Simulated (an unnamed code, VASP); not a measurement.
**Cross-check of Ga2SbAs (random alloy of the zinc-blende GaAs-GaSb line, x = 0.5) between VASP and the unnamed code**

One calculation is typed for both programs; each brings its own data sets. How far apart do they land? Of the first pair: The structure shown is the start of the unnamed-code relaxation below; VASP solves that cell, so the two are compared at the walk's first step.

Main program and level: unnamed code; plane waves, with VASP 6.6.1 beside it; PBE.

### Step 1. Set-up

The cell holds 64 atoms: 32 Ga, 16 Sb and 16 As. Cell: a = 11.960 Å, b = 11.960 Å, c = 11.960 Å, α = 90.0°, β = 90.0°, γ = 90.0°. It derives from GaAs (zinc-blende GaAs-GaSb), repeated 2×2×2. Zinc-blende GaAs-GaSb: 64 atoms, 16 of 32 As sites given to Sb at random, cell and internal coordinates interpolated linearly between the end members (Vegard's rule); (so at first; earlier steps may have moved the atoms), displaced by a Gaussian of 0.02 A. Lattice constants are starting values near those of PBE.

### Step 2. The unnamed code: relaxation, PBE

The unnamed code runs on its default PAW (the set named soft_2) files.

The two programs are compared at the cell with which this relaxation starts, whose forces are those of its first step.

The input, input.yaml:

```yaml
crystal:
  lattice:
    - [11.96, 0.0, 0.0]
    - [0.0, 11.96, 0.0]
    - [0.0, 0.0, 11.96]
  atoms:
    - { symbol: Ga, position: [0.00272, 0.99898, 0.99912] }
    - { symbol: Sb, position: [0.12321, 0.12645, 0.12115] }
    - { symbol: Ga, position: [0.00292, 0.24873, 0.25053] }
    - { symbol: As, position: [0.12458, 0.37744, 0.37155] }
    - { symbol: Ga, position: [0.24946, 0.99936, 0.2519] }
    - { symbol: As, position: [0.37316, 0.12471, 0.37353] }
    - { symbol: Ga, position: [0.25007, 0.25097, 0.99816] }
    - { symbol: As, position: [0.37691, 0.37651, 0.12584] }
    - { symbol: Ga, position: [0.00151, 0.99886, 0.49979] }
    - { symbol: Sb, position: [0.12344, 0.12455, 0.62589] }
    - { symbol: Ga, position: [0.99884, 0.24934, 0.74885] }
    - { symbol: As, position: [0.12359, 0.37388, 0.87498] }
    - { symbol: Ga, position: [0.24813, 0.00039, 0.75278] }
    - { symbol: As, position: [0.37624, 0.12468, 0.87352] }
    - { symbol: Ga, position: [0.24875, 0.25283, 0.50008] }
    - { symbol: As, position: [0.37393, 0.37532, 0.62851] }
    - { symbol: Ga, position: [0.0002, 0.50103, 0.0005] }
    - { symbol: As, position: [0.12441, 0.62309, 0.12442] }
    - { symbol: Ga, position: [0.99965, 0.75098, 0.2514] }
    - { symbol: As, position: [0.12656, 0.87548, 0.37648] }
    - { symbol: Ga, position: [0.24874, 0.5021, 0.25086] }
    - { symbol: Sb, position: [0.3745, 0.62582, 0.37487] }
    - { symbol: Ga, position: [0.25189, 0.75254, 0.00365] }
    - { symbol: Sb, position: [0.37266, 0.87259, 0.12416] }
    - { symbol: Ga, position: [0.00027, 0.50147, 0.50053] }
    - { symbol: As, position: [0.12162, 0.62449, 0.62638] }
    - { symbol: Ga, position: [0.00038, 0.75127, 0.74963] }
    - { symbol: Sb, position: [0.12466, 0.87531, 0.87569] }
    - { symbol: Ga, position: [0.25033, 0.5002, 0.74888] }
    - { symbol: As, position: [0.37563, 0.6252, 0.87689] }
    - { symbol: Ga, position: [0.252, 0.75031, 0.49937] }
    - { symbol: As, position: [0.37393, 0.87571, 0.62513] }
    - { symbol: Ga, position: [0.49942, 7.0e-05, 0.99896] }
    - { symbol: As, position: [0.62617, 0.12425, 0.12705] }
    - { symbol: Ga, position: [0.50067, 0.25099, 0.24817] }
    - { symbol: Sb, position: [0.62528, 0.37624, 0.37341] }
    - { symbol: Ga, position: [0.74955, 5.0e-05, 0.2477] }
    - { symbol: Sb, position: [0.87553, 0.12641, 0.37356] }
    - { symbol: Ga, position: [0.75059, 0.24781, 0.99994] }
    - { symbol: Sb, position: [0.8723, 0.37688, 0.12568] }
    - { symbol: Ga, position: [0.49996, 0.9987, 0.50213] }
    - { symbol: As, position: [0.62829, 0.12189, 0.62707] }
    - { symbol: Ga, position: [0.50272, 0.25057, 0.74799] }
    - { symbol: Sb, position: [0.62644, 0.3747, 0.87399] }
    - { symbol: Ga, position: [0.74794, 0.00092, 0.75133] }
    - { symbol: Sb, position: [0.87396, 0.12587, 0.87309] }
    - { symbol: Ga, position: [0.75134, 0.25008, 0.49969] }
    - { symbol: As, position: [0.87483, 0.37645, 0.62625] }
    - { symbol: Ga, position: [0.50089, 0.50023, 0.00013] }
    - { symbol: Sb, position: [0.62603, 0.62539, 0.12614] }
    - { symbol: Ga, position: [0.49948, 0.74593, 0.25174] }
    - { symbol: Sb, position: [0.62866, 0.87574, 0.37483] }
    - { symbol: Ga, position: [0.74977, 0.4998, 0.25003] }
    - { symbol: As, position: [0.87312, 0.62414, 0.37333] }
    - { symbol: Ga, position: [0.75042, 0.7495, 0.00083] }
    - { symbol: Sb, position: [0.87471, 0.87665, 0.12536] }
    - { symbol: Ga, position: [0.50366, 0.49683, 0.49892] }
    - { symbol: Sb, position: [0.62651, 0.62923, 0.62458] }
    - { symbol: Ga, position: [0.50007, 0.74962, 0.75223] }
    - { symbol: Sb, position: [0.62452, 0.87614, 0.87447] }
    - { symbol: Ga, position: [0.74787, 0.50052, 0.75084] }
    - { symbol: As, position: [0.87716, 0.62482, 0.87397] }
    - { symbol: Ga, position: [0.75094, 0.7504, 0.50047] }
    - { symbol: Sb, position: [0.87488, 0.87694, 0.62562] }
kpoints:
  mp_grid: { grid: [1, 1, 1] }
hamiltonian:
  xc: pbe
scf:
  occupations: { method: fermi_dirac, width: 0.025 }
output:
  forces: true
relax:
  f_tol: 0.04
  max_steps: 150
  cell: {}
```

The run is started by

```
$ dft run input.yaml --threads 4 --pin off --max-ram 8192MiB --backend cpu --events-out ev --progress --plain --runs-dir out
```

Numbers of over 12 decimals in the logs are rounded to 6 here.

The program printed:

```text
Engine: dft, aarch64-unknown-linux-gnu
Pseudopotentials: kind: paw
Pseudopotential: Ga, paw, valence charge 13, recommended cutoff 420 eV (normal), Ga.paw
Pseudopotential: Sb, paw, valence charge 15, recommended cutoff 420 eV (normal), Sb.paw
Pseudopotential: As, paw, valence charge 15, recommended cutoff 420 eV (normal), As.paw
Functional definition: PBE
  parameter kappa = 0.804
  parameter beta = 0.066725
  exchange = pbe_x(kappa = kappa, mu = beta*pi^2/3)
  correlation = pbe_c(beta = beta)
Crystal: 64 atoms, lattice volume = 1710.778 Å³
Basis set: ecut = 420 eV, 33371 PW (Γ), exchange–correlation on 160×160×160 points (8 copies of the dense FFT grid, shifted against one another)
Bands: 538, of which v1, the nominal top of the filled ones, is band 448 counted from 1 (447 counted from 0)
Symmetry: 1 space group operations
Space group: P1 (ITA 1), of the structure as read, at distance tolerance 1.2e-4 Å
k-points: 1
Non-local potential: Ga, projectors of the file, l = 0: 2, l = 1: 2, l = 2: 3, l = 3: 1
Non-local potential: Sb, projectors of the file, l = 0: 2, l = 1: 2, l = 2: 2, l = 3: 2
Non-local potential: As, projectors of the file, l = 0: 2, l = 1: 2, l = 2: 3, l = 3: 1
PAW form: soft (Blöchl's): semilocal exchange-correlation on the pseudo side does not see the compensation charge
PAW one-centre angular grid: Ga, 590 points (default); XC on 64 Gauss nodes
PAW one-centre angular grid: Sb, 590 points (default); XC on 64 Gauss nodes
PAW one-centre angular grid: As, 590 points (default); XC on 64 Gauss nodes
Initial density: superposition of atomic densities (neutral atoms: chi_scale 0, normalization atom), corrected by the library's trained network
Initial wavefunctions: pseudopotential atomic-orbital guess
Functional: x = pbe(κ = 0.804, μ = 0.219515), c = pbe(β = 0.066725)
SCF iter   1: F=—  HF=-302512.842698 eV  |F-HF|=—  |Δ(HF+E_count)|=         —  Δρ=1.52e-3  dr2=7.97e-2  ethr=1.77e-3  ⟨swp⟩=6.0  Hψ=1949  notcnv=0
preconditioner: auto → LDOS  [metal: Δε(μ)=0.039 eV  Ē_g=13.942 eV  σ=0.025 eV  W_gap=0.36  n_scr=436 (ndim 8)  ℏωp=21.5 eV  f_vac=0.103  D(μ)=45.49/eV (n_scr^D=304)  β→1.0]
SCF iter   2: F=—  HF=-302512.796791 eV  |F-HF|=—  |Δ(HF+E_count)|=   4.59e-2  Δρ=1.30e-3  dr2=3.07e-2  ethr=8.90e-6  ⟨swp⟩=2.0  Hψ=1078  notcnv=0  defer=79
SCF iter   3: F=—  HF=-302512.785740 eV  |F-HF|=—  |Δ(HF+E_count)|=   1.11e-2  Δρ=3.95e-4  dr2=7.65e-3  ethr=3.43e-6  ⟨swp⟩=2.0  Hψ=882  notcnv=0  defer=79
SCF iter   4: F=—  HF=-302512.783832 eV  |F-HF|=—  |Δ(HF+E_count)|=   1.91e-3  Δρ=1.83e-4  dr2=3.07e-3  ethr=8.54e-7  ⟨swp⟩=2.0  Hψ=747  notcnv=0  defer=79
SCF iter   5: F=—  HF=-302512.783336 eV  |F-HF|=—  |Δ(HF+E_count)|=   4.95e-4  Δρ=1.15e-4  dr2=9.61e-4  ethr=3.43e-7  ⟨swp⟩=2.0  Hψ=530  notcnv=0  defer=79
SCF iter   6: F=—  HF=-302512.783180 eV  |F-HF|=—  |Δ(HF+E_count)|=   1.56e-4  Δρ=5.33e-5  dr2=1.47e-4  ethr=1.07e-7  ⟨swp⟩=2.0  Hψ=748  notcnv=0  defer=79
SCF iter   7: F=—  HF=-302512.783133 eV  |F-HF|=—  |Δ(HF+E_count)|=   4.69e-5  Δρ=1.94e-5  dr2=1.84e-5  ethr=1.64e-8  ⟨swp⟩=2.0  Hψ=827  notcnv=0  defer=79
SCF iter   8: F=—  HF=-302512.782792 eV  |F-HF|=—  |Δ(HF+E_count)|=   3.41e-4  Δρ=8.28e-6  dr2=3.98e-6  ethr=2.05e-9  ⟨swp⟩=2.0  Hψ=827  notcnv=0  defer=79
SCF iter   9: F=—  HF=-302512.782792 eV  |F-HF|=—  |Δ(HF+E_count)|=   2.51e-7  Δρ=4.82e-6  dr2=1.96e-6  ethr=4.45e-10  ⟨swp⟩=2.0  Hψ=748  notcnv=0  defer=79
SCF iter  10: F=—  HF=-302512.782791 eV  |F-HF|=—  |Δ(HF+E_count)|=   2.95e-7  Δρ=2.57e-6  dr2=5.25e-7  ethr=2.18e-10  ⟨swp⟩=2.0  Hψ=748  notcnv=0  defer=79
SCF iter  11: F=—  HF=-302512.782791 eV  |F-HF|=—  |Δ(HF+E_count)|=   7.88e-8  Δρ=1.68e-6  dr2=1.42e-7  ethr=5.86e-11  ⟨swp⟩=2.0  Hψ=744  notcnv=0  defer=79
SCF iter  12: F=-302512.782791 eV  HF=-302512.782791 eV  |F-HF|=1.16e-8  |Δ(HF+E_count)|=   8.67e-9  Δρ=7.39e-7  dr2=1.83e-8  ethr=1.12e-11  ⟨swp⟩=4.0  Hψ=1469  notcnv=0
SCF 1 converged in 12 iterations: F = -302512.782791 eV  dr2 = 1.83e-8
  greatest PAW one-centre occupation: 0.999 electrons in one spin orbital (limit 2), on the As atom at site 31 (counted from 0), in its partial waves of l = 2
relax step   1: F+E_penalty+E_count = -302512.78279137 eV  Δ(F+E_penalty+E_count) = +0.000e0 eV  max|allowed force component| = 1.749e0 eV/Å  Δτ_max = 0.0000 Å  P = +1.909 GPa  Ω = 1710.778 Å³  (12 SCF iters, dr2 threshold 1.00e-7 eV, accepted)
Crystal: 64 atoms, lattice volume = 1774.900 Å³
Basis set: ecut = 420 eV, 34693 PW (Γ), exchange–correlation on 160×160×160 points (8 copies of the dense FFT grid, shifted against one another)
Initial density: handed on by an earlier stage of this run
Initial wavefunctions: those handed on with the density
iter 1 solved again at ethr=1.14e-4 eV; its pass at ethr=3.10e-3 eV (dr2=1.02e0 eV) is discarded
[...]
atom  12  As     0.00536431    -0.00252647     0.00107463
  atom  13  Ga    -0.00664558     0.00569381    -0.00137544
  atom  14  As     0.00735702    -0.00388887     0.00384096
  atom  15  Ga    -0.00671179     0.00266047    -0.00404564
  atom  16  As     0.00636732    -0.00960080     0.00388780
  atom  17  Ga    -0.00745385     0.00547829    -0.00289477
  atom  18  As     0.00439465    -0.00888505     0.00362190
  atom  19  Ga    -0.00246117     0.00274274    -0.00019215
  atom  20  As     0.00818165    -0.00584969    -0.00125085
  atom  21  Ga    -0.00541230     0.00583554    -0.00423382
  atom  22  Sb     0.00824563    -0.00884798     0.00151441
  atom  23  Ga    -0.00783183     0.01127057    -0.00042554
  atom  24  Sb     0.01128392    -0.01244575    -0.00231901
  atom  25  Ga    -0.00524239     0.00525226    -0.00073071
  atom  26  As     0.00459235    -0.00585488    -0.00070908
  atom  27  Ga    -0.00657150     0.01419770    -0.00071736
  atom  28  Sb     0.00939990    -0.01304979     0.00320356
  atom  29  Ga    -0.00252090     0.00607738    -0.00320525
  atom  30  As     0.00657509    -0.00501003    -0.00255586
  atom  31  Ga    -0.00928999     0.00556671     0.00245487
  atom  32  As     0.00295272    -0.00674237    -0.00406660
  atom  33  Ga    -0.00907278     0.00515701    -0.00229513
  atom  34  As     0.00632157    -0.00690048     0.00272903
  atom  35  Ga    -0.00405997     0.00728469    -0.00209377
[...]
atom  57  Ga    -0.00822463     0.00910971     0.00058256
  atom  58  Sb     0.00770410    -0.00672469     0.00471372
  atom  59  Ga    -0.00686536     0.00519641    -0.00004240
  atom  60  Sb     0.00568738    -0.00318103    -0.00042200
  atom  61  Ga    -0.00772177     0.00751962    -0.00323521
  atom  62  As     0.00927445    -0.00913194     0.00398073
  atom  63  Ga    -0.00792961     0.00877616    -0.00238712
  atom  64  Sb     0.00928605    -0.01306742     0.00720519
  max |Σ_I F_I| component: 3.19e-7 eV/Å
--- Stress (GPa, compression-positive) ---
       -0.002284      -0.011982       0.000297
       -0.011982      -0.002256      -0.001061
        0.000297      -0.001061       0.006285
  P = ⅓ Tr σ = 0.0006 GPa (0.006 kbar)
--- Relaxed structure (6 steps of the walk, 6 accepted, 1 SCFs on fresh bases) ---
  F+E_penalty+E_count = -302515.89054300 eV   max|allowed force component| = 1.479e-2 eV/Å   (the final SCF, on the basis selected at the relaxed cell)
  cell:  # Å, volume = 1748.2483 Å³
    - [12.017624, 0.090213, -0.026069]
    - [0.090213, 12.014323, 0.025661]
    - [-0.026069, 0.025661, 12.109151]
  atoms:
    - { symbol: Ga, position: [0.00234758, 1.000027, 1.001610] }
    - { symbol: Sb, position: [0.130828, 0.129109, 0.125220] }
    - { symbol: Ga, position: [0.00937216, 0.257981, 0.260855] }
    - { symbol: As, position: [0.128208, 0.380513, 0.375800] }
    - { symbol: Ga, position: [0.251138, 0.999229, 0.267530] }
    - { symbol: As, position: [0.374184, 0.128055, 0.376507] }
    - { symbol: Ga, position: [0.255693, 0.256871, 0.991245] }
    - { symbol: As, position: [0.370022, 0.373557, 0.121068] }
    - { symbol: Ga, position: [0.00903804, 0.992815, 0.495895] }
    - { symbol: Sb, position: [0.129403, 0.129266, 0.622419] }
    - { symbol: Ga, position: [1.003093, 0.263771, 0.751461] }
    - { symbol: As, position: [0.128834, 0.380399, 0.871153] }
    - { symbol: Ga, position: [0.262567, 0.00117035, 0.752289] }
    - { symbol: As, position: [0.376379, 0.129608, 0.871141] }
    - { symbol: Ga, position: [0.255939, 0.257473, 0.494253] }
    - { symbol: As, position: [0.370049, 0.373663, 0.625509] }
    - { symbol: Ga, position: [0.00936534, 0.503625, -0.00584722] }
    - { symbol: As, position: [0.124796, 0.620776, 0.124104] }
    - { symbol: Ga, position: [1.009086, 0.742981, 0.255753] }
    - { symbol: As, position: [0.128020, 0.870766, 0.376052] }
    - { symbol: Ga, position: [0.244568, 0.492745, 0.243216] }
    - { symbol: Sb, position: [0.368145, 0.623071, 0.375698] }
    - { symbol: Ga, position: [0.250166, 0.734871, 0.00372956] }
    - { symbol: Sb, position: [0.371055, 0.877644, 0.123437] }
    - { symbol: Ga, position: [0.00370174, 0.499819, 0.501708] }
    - { symbol: As, position: [0.125990, 0.622124, 0.623493] }
    - { symbol: Ga, position: [0.00373216, 0.736602, 0.748983] }
    - { symbol: Sb, position: [0.128668, 0.871510, 0.871984] }
    - { symbol: Ga, position: [0.248833, 0.499527, 0.748496] }
    - { symbol: As, position: [0.368139, 0.621329, 0.871927] }
    - { symbol: Ga, position: [0.244509, 0.755233, 0.510486] }
    - { symbol: As, position: [0.372422, 0.877653, 0.624898] }
    - { symbol: Ga, position: [0.498615, 0.012120, 0.999543] }
    - { symbol: As, position: [0.616422, 0.128406, 0.124588] }
    - { symbol: Ga, position: [0.490627, 0.246273, 0.245224] }
    - { symbol: Sb, position: [0.623039, 0.372018, 0.375596] }
    - { symbol: Ga, position: [0.742823, 0.00779564, 0.243602] }
    - { symbol: Sb, position: [0.874085, 0.129016, 0.376178] }
    - { symbol: Ga, position: [0.741713, 0.245640, 1.010227] }
    - { symbol: Sb, position: [0.877503, 0.378888, 0.123446] }
    - { symbol: Ga, position: [0.492410, 1.007041, 0.507534] }
    - { symbol: As, position: [0.618673, 0.128361, 0.623347] }
    - { symbol: Ga, position: [0.494343, 0.245931, 0.744309] }
    - { symbol: Sb, position: [0.622059, 0.375158, 0.871417] }
    - { symbol: Ga, position: [0.742530, 0.00565793, 0.742283] }
    - { symbol: Sb, position: [0.872144, 0.130244, 0.872041] }
    - { symbol: Ga, position: [0.750495, 0.251262, 0.517159] }
    - { symbol: As, position: [0.879452, 0.379263, 0.624300] }
    - { symbol: Ga, position: [0.486301, 0.498029, 0.000107396] }
    - { symbol: Sb, position: [0.625505, 0.622614, 0.119952] }
    - { symbol: Ga, position: [0.501230, 0.748447, 0.253623] }
    - { symbol: Sb, position: [0.622644, 0.880556, 0.376552] }
    - { symbol: Ga, position: [0.757829, 0.505576, 0.261368] }
    - { symbol: As, position: [0.883670, 0.623566, 0.376111] }
    - { symbol: Ga, position: [0.758561, 0.743082, -0.00957116] }
    - { symbol: Sb, position: [0.876302, 0.871781, 0.125720] }
    - { symbol: Ga, position: [0.493182, 0.491233, 0.509951] }
    - { symbol: Sb, position: [0.623807, 0.623394, 0.626434] }
    - { symbol: Ga, position: [0.485275, 0.749481, 0.751646] }
    - { symbol: Sb, position: [0.620398, 0.876406, 0.871750] }
    - { symbol: Ga, position: [0.764082, 0.498443, 0.752225] }
    - { symbol: As, position: [0.882304, 0.621405, 0.870987] }
    - { symbol: Ga, position: [0.756164, 0.741416, 0.493488] }
    - { symbol: Sb, position: [0.876091, 0.872064, 0.621314] }
```

Elapsed: 2.6 min, on 4 threads of Arm Neoverse V2, shared host; peak memory 2.7 GiB.

In the SCF lines HF is the Harris–Foulkes energy and dr2 the Hartree energy of the density residual, in eV; the loop may stop once dr2 is under the threshold and the program's other checks hold. Hψ counts applications of the Hamiltonian.

[end of part 1 of 2]

[Lines on the potential files, build, host, timing and source positions are cut from VASP's logs without a mark.]

[Logs are printed without paths, hosts, clocks, repeated set-up lines and the standing remarks that a program may print on its own settings, such as how far it seeks lower states.]

[Hosts, paths, dates, database ids (printed as entryN), source tags and the programs' standing remarks are cut or masked in the printed files.]

[VASP runs that did not converge can be left out without a line of their own.]
